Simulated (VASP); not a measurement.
Crystal: Cs2GeCl.

```
Cs Ge Cl
1.0
     5.27810    0.00000    0.00000
     0.00000    5.27810    0.00000
     0.00000    0.00000    4.99622
Cs Ge Cl
2 1 1
Cartesian
  0.0000 2.6391 2.4981
  2.6391 0.0000 2.4981
  2.6391 2.6391 0.0000
  0.0000 0.0000 0.0000
```

The cell was built by a generator and needn't be a form met in nature.

* Program: VASP 6.6.1
* Task: relaxation of cell and atoms
* Functional: LDA
* Potentials or basis: VASP PAW LDA potentials, release 64 (Cs_sv, Ge_d, Cl)
* Cutoff: 600 eV
* k mesh: 5 × 5 × 6
* Occupations: gaussian, width 0.05 eV
* Spin: no spin polarisation

At the start: pressure -1.1 GPa; volume 34.80 Å³/atom.

Question: Where does the relaxation end?

Answer: Over 15 steps the energy falls by 197.4 meV/atom and the volume is 32.51 Å³/atom (-6.6 %); space group P4/mmm (No. 123, to 0.05 Å).

Step by step:
```csv
step,energy change (eV),largest force (eV/Å),pressure (GPa),volume (Å³)
1,0.0000,0.0000,-1.11,139.19
2,-0.1193,0.0000,-0.49,134.32
3,-0.3319,0.0000,2.49,119.43
4,-0.4302,0.0000,2.38,120.24
5,-0.6644,0.0000,1.71,121.91
6,-0.5896,0.0000,2.19,122.03
7,-0.7493,0.0000,1.47,122.48
8,-0.7545,0.0000,1.50,122.53
9,-0.7837,0.0000,0.59,126.86
10,-0.7891,0.0000,-0.01,130.41
11,-0.7892,0.0000,0.02,130.05
12,-0.7892,0.0000,0.08,129.66
13,-0.7892,0.0000,0.07,129.85
14,-0.7895,0.0000,0.02,129.96
15,-0.7897,0.0000,0.00,130.05
```

Final structure:
```
CELL_PARAMETERS angstrom
5.98423 0.00000 0.00000
0.00000 5.98423 0.00000
0.00000 0.00000 3.63169
ATOMIC_POSITIONS crystal
Cs 0.00000 0.50000 0.50000
Cs 0.50000 0.00000 0.50000
Ge 0.50000 0.50000 0.00000
Cl 0.00000 0.00000 0.00000
```

Caveat: an odd number of electrons without spin polarisation forces a metal; a magnetic or distorted state may lie lower.

The LDA cell relaxation behind this (4 atoms in its input) took 12 min on one MPI rank of Intel Xeon Platinum 8375C (Ice Lake). Launch command: `mpirun -np 1 vasp_std > vasp.out`. The host was shared with other jobs, which can slow a run.
